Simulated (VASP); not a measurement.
```yaml
crystal:
  lattice:
    - [0.00000, 3.30524, 3.26031]
    - [3.25909, 0.00000, 3.26031]
    - [3.25909, 3.30524, 0.00000]
  atoms:
    - { symbol: Na, position: [0.25000, 0.25000, 0.25000] }
    - { symbol: Na, position: [0.75000, 0.75000, 0.75000] }
    - { symbol: S, position: [0.98866, 0.01134, 0.01134] }
```

The base run (VASP): PBE GGA, plane waves, VASP's PBE PAW potentials (set 64). Run with 400 eV cut-off, 5×5×5 Γ-centred mesh, Gaussian smearing of 0.050 eV, potentials Na_pv S.

One setting is varied; ΔE counts from the most expensive setting. The base run took about 10 core-seconds. The timings are rough (shared machines, no repeats); factors under 2 mean little.

Pressures at a finite cut-off, here 400 eV, hold a Pulay part, which wasn't tested here.

| setting | cost over the base run | electronic steps | ΔE (meV/atom) | pressure (GPa) |
|---|---|---|---|---|
| KGAMMA = .FALSE., KSPACING = 0.6, KPOINTS file removed | about 1/2 | 13 | 9.6 | 0.18 |
| KGAMMA = .TRUE., KSPACING = 0.5, KPOINTS file removed | within a factor of 2 | 14 | 1.2 | 0.13 |
| KGAMMA = .TRUE., KSPACING = 0.4, KPOINTS file removed | within a factor of 2 | 13 | 0.2 | 0.11 |
| base run | reference | 13 | 0.2 | 0.11 |
| KGAMMA = .TRUE., KSPACING = 0.3, KPOINTS file removed | within a factor of 2 | 13 | 0.0 | 0.11 |
| KGAMMA = .TRUE., KSPACING = 0.25, KPOINTS file removed | about 2 times | 14 | 0.0 | 0.12 |

Left out are runs that failed, have no time on record or changed the cell.

The compound is Na2S in the antifluorite structure. The cell was not relaxed at this level, it is distorted from the ideal structure.
